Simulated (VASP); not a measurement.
Output of a VASP run:

### OUTCAR
```
 ion  position               nearest neighbor table
   1  0.250  0.250  0.250-   3 2.59   3 2.59   3 2.59   3 2.59
   2  0.750  0.750  0.750-   3 2.59   3 2.59   3 2.59   3 2.59
   3  0.000  0.000  0.000-   2 2.59   2 2.59   2 2.59   1 2.59   2 2.59   1 2.59   1 2.59   1 2.59
  LATTYP: Found a face centered cubic cell.
 ALAT       =     5.9709013008
 Subroutine PRICEL returns:
 Original cell was already a primitive cell.
 Subroutine GETGRP returns: Found 48 space group operations
The static configuration has the point symmetry O_h .
The dynamic configuration has the point symmetry O_h .
The overall configuration has the point symmetry O_h .
 Subroutine INISYM returns: Found 48 space group operations
 Subroutine IBZKPT returns following result:
 Found     16 irreducible k-points:

 Following reciprocal coordinates:
            Coordinates               Weight
  0.000000  0.000000  0.000000      1.000000
  0.166667  0.000000  0.000000      8.000000
  0.333333  0.000000  0.000000      8.000000
  0.500000  0.000000  0.000000      4.000000
  0.166667  0.166667  0.000000      6.000000
  0.333333  0.166667  0.000000     24.000000
  0.500000  0.166667  0.000000     24.000000
 -0.333333  0.166667  0.000000     24.000000
 -0.166667  0.166667  0.000000     12.000000
  0.333333  0.333333  0.000000      6.000000
  0.500000  0.333333  0.000000     24.000000
 -0.333333  0.333333  0.000000     12.000000
  0.500000  0.500000  0.000000      3.000000
  0.500000  0.333333  0.166667     24.000000
 -0.333333  0.333333  0.166667     24.000000
 -0.333333  0.500000  0.166667     12.000000
   k-points           NKPTS =     16   k-points in BZ     NKDIM =     16   number of bands    NBANDS=     20
   number of dos      NEDOS =    301   number of ions     NIONS =      3
   total plane-waves  NPLWV =  32768
   dimension x,y,z NGX =    32 NGY =   32 NGZ =   32
   dimension x,y,z NGXF=    64 NGYF=   64 NGZF=   64
   ions per type =               2   1
   PREC   = accura    normal or accurate (medium, high low for compatibility)
   ISTART =      0    job   : 0-new  1-cont  2-samecut
   ICHARG =      2    charge: 1-file 2-atom 10-const
   ISPIN  =      1    spin polarized calculation?
   LNONCOLLINEAR =      T non collinear calculations
   LSORBIT =      T    spin-orbit coupling
   INIWAV =      1    electr: 0-lowe 1-rand  2-diag
   ENCUT  =  520.0 eV  38.22 Ry    6.18 a.u.   7.85  7.85  7.85*2*pi/ulx,y,z
   NELM   =    100;   NELMIN=  2; NELMDL= -5     # of ELM steps
   EDIFF  = 0.1E-05   stopping-criterion for ELM
   LREAL  =      F    real-space projection
   NLSPLINE    = F    spline interpolate recip. space projectors
   LMAXMIX     =    4 max onsite mixed and CHGCAR
   VOSKOWN=      0    Vosko Wilk Nusair interpolation
   EDIFFG = 0.1E-04   stopping-criterion for IOM
   NSW    =      0    number of steps for IOM
   NBLOCK =      1;   KBLOCK =      1    inner block; outer block
   IBRION =     -1    ionic relax: 0-MD 1-quasi-New 2-CG
   NFREE  =      0    steps in history (QN), initial steepest desc. (CG)
   ISIF   =      2    stress and relaxation
   ISYM   =      2    0-nonsym 1-usesym 2-fastsym
   TEIN   =    0.0    initial temperature
   TEBEG  =    0.0;   TEEND  =   0.0 temperature during run
   SMASS  =  -3.00    Nose mass-parameter (am)
   PSTRESS=    0.0 pullay stress
   NELECT =      12.0000    total number of electrons
   EFERMI =   0.00;   METHOD = LEGACY
   ISMEAR =     0;   SIGMA  =   0.05  broadening in eV -4-tet -1-fermi 0-gaus
   IALGO  =     38    algorithm
   LDIAG  =      T    sub-space diagonalisation (order eigenvalues)
   IMIX   =      4    mixing-type and parameters
     AMIX     =   0.40;   BMIX     =  1.00
     AMIX_MAG =   1.60;   BMIX_MAG =  1.00
     AMIN     =   0.10
   METAGGA = R2SCAN    functional components
   VOSKOWN =     0    Vosko Wilk Nusair interpolation
   LHFCALC =     F    Hartree Fock is set to
   LHFONE  =     F    Hartree Fock one center treatment
   AEXX    =    0.0000 exact exchange contribution
   IVDW    =     0    specifies the selected vdW correction
...
```

### OSZICAR
```
       N       E                     dE             d eps       ncg     rms          rms(c)
DAV:   1     0.512465295886E+02    0.51247E+02   -0.53663E+03   640   0.123E+03
DAV:   2    -0.142902284964E+02   -0.65537E+02   -0.62663E+02   752   0.276E+02
DAV:   3    -0.245313734868E+02   -0.10241E+02   -0.10175E+02  1148   0.684E+01
DAV:   4    -0.251288280527E+02   -0.59745E+00   -0.59370E+00   944   0.221E+01
DAV:   5    -0.251784252285E+02   -0.49597E-01   -0.49590E-01   988   0.448E+00    0.309E+00
DAV:   6    -0.234633873197E+02    0.17150E+01   -0.63415E-01   844   0.607E+00    0.228E+00
DAV:   7    -0.229029347418E+02    0.56045E+00   -0.18296E-01   696   0.517E+00    0.713E-01
DAV:   8    -0.235480228925E+02   -0.64509E+00   -0.42259E-01   684   0.507E+00    0.536E-01
DAV:   9    -0.236169946664E+02   -0.68972E-01   -0.29594E-02   680   0.221E+00    0.402E-01
DAV:  10    -0.231025168649E+02    0.51448E+00   -0.18602E-01   652   0.461E+00    0.250E-01
DAV:  11    -0.234075188803E+02   -0.30500E+00   -0.91109E-02   648   0.473E+00    0.195E-01
DAV:  12    -0.233902468281E+02    0.17272E-01   -0.11549E-02   664   0.134E+00    0.186E-01
DAV:  13    -0.234445182883E+02   -0.54271E-01   -0.11358E-02   652   0.147E+00    0.147E-01
DAV:  14    -0.234490234815E+02   -0.45052E-02   -0.12331E-03   728   0.496E-01    0.924E-02
DAV:  15    -0.234491880559E+02   -0.16457E-03   -0.11031E-04   876   0.935E-02    0.610E-02
DAV:  16    -0.234507677236E+02   -0.15797E-02   -0.17497E-03   648   0.538E-01    0.274E-02
DAV:  17    -0.234512717945E+02   -0.50407E-03   -0.42860E-04   652   0.280E-01    0.108E-02
DAV:  18    -0.234513143590E+02   -0.42564E-04   -0.15598E-05   876   0.491E-02    0.639E-03
DAV:  19    -0.234513215760E+02   -0.72170E-05   -0.38757E-06   680   0.273E-02    0.475E-03
DAV:  20    -0.234513401869E+02   -0.18611E-04   -0.10855E-05   652   0.509E-02    0.513E-03
DAV:  21    -0.234513410873E+02   -0.90037E-06   -0.19772E-06   736   0.185E-02
   1 F= -.23451341E+02 E0= -.23451341E+02  d E =-.430487E-24  mag=    -0.0000    -0.0000    -0.0000
       N       E                     dE             ncg
       N       E                     dE             ncg
       N       E                     dE             ncg
```

### OUTCAR
```
------------------------ aborting loop because EDIFF is reached ----------------------------------------
  FORCE on cell =-STRESS in cart. coord.  units (eV):
  Direction    XX          YY          ZZ          XY          YZ          ZX
  --------------------------------------------------------------------------------------
  Total        0.0295625      0.0295625      0.0295625      0.0000000      0.0000000     -0.0000000
  in kB        0.8900030      0.8900030      0.8900030      0.0000000      0.0000000     -0.0000000
  external PRESSURE =       0.8900030 kB  Pullay stress =       0.0000000 kB
  volume of cell :       53.22
      direct lattice vectors                 reciprocal lattice vectors
     0.000000000  2.985450650  2.985450650    -0.167478903  0.167478903  0.167478903
     2.985450650  0.000000000  2.985450650     0.167478903 -0.167478903  0.167478903
     2.985450650  2.985450650  0.000000000     0.167478903  0.167478903 -0.167478903
 POSITION                                       TOTAL-FORCE (eV/Angst)
 -----------------------------------------------------------------------------------
      1.49273      1.49273      1.49273        -0.000000     -0.000000      0.000000
      4.47818      4.47818      4.47818         0.000000      0.000000     -0.000000
      0.00000      0.00000      0.00000         0.000000      0.000000      0.000000
 -----------------------------------------------------------------------------------
    total drift:                               -0.000000     -0.000000     -0.000000
  FREE ENERGIE OF THE ION-ELECTRON SYSTEM (eV)
  ---------------------------------------------------
  free  energy   TOTEN  =       -23.4513410873 eV

  energy  without entropy=      -23.4513410873  energy(sigma->0) =      -23.45134109

 Ion:    1  E_soc:     -0.0000003

 Ion:    2  E_soc:     -0.0000003

 Ion:    3  E_soc:     -0.0324766
```
(Selected blocks of OUTCAR.)

**POSCAR**
```
Li2Se
1
    0.0000000000     2.9854506504     2.9854506504
    2.9854506504     0.0000000000     2.9854506504
    2.9854506504     2.9854506504     0.0000000000
Li Se
2 1
Direct
  0.2500000000   0.2500000000   0.2500000000
  0.7500000000   0.7500000000   0.7500000000
  0.0000000000   0.0000000000   0.0000000000
```

### Question
Write an INCAR and KPOINTS that could have produced this output.

### Answer
One answer among several that fit: the input of the run itself, r2SCAN meta-GGA with spin-orbit coupling, plane waves, VASP's PBE PAW potentials (set 64).

### INCAR
```
! general
SYSTEM    =Li2Se
PREC      =Accurate
ENCUT     =520
LREAL     =.FALSE.
LASPH     =.TRUE.

! electronic loop
EDIFF     =1E-6
NELM      =100
ALGO      =Normal
LMAXMIX   =4
LMIXTAU   =.TRUE.

! smearing
ISMEAR    =0
SIGMA     =0.05

! functional
METAGGA   =R2SCAN
GGA_COMPAT=.FALSE.

! spin
MAGMOM    =9*0
LSORBIT   =.TRUE.

! output
LWAVE     =.FALSE.
LCHARG    =.FALSE.
```

**KPOINTS_OPT**
```
k-points along high-symmetry lines
8
Line-mode
Reciprocal
  0.000000   0.000000   0.000000 ! GAMMA
  0.500000   0.000000   0.500000 ! X

  0.500000   0.000000   0.500000 ! X
  0.625000   0.250000   0.625000 ! U

  0.375000   0.375000   0.750000 ! K
  0.000000   0.000000   0.000000 ! GAMMA

  0.000000   0.000000   0.000000 ! GAMMA
  0.500000   0.500000   0.500000 ! L

  0.500000   0.500000   0.500000 ! L
  0.500000   0.250000   0.750000 ! W

  0.500000   0.250000   0.750000 ! W
  0.500000   0.000000   0.500000 ! X
```

**KPOINTS**
```
Automatic mesh
0
Gamma
6 6 6
```

POTCAR, in this order: Li_sv Se (PBE.64 set). Program: vasp_ncl.

The compound is Li2Se in the antifluorite structure. It was relaxed first.
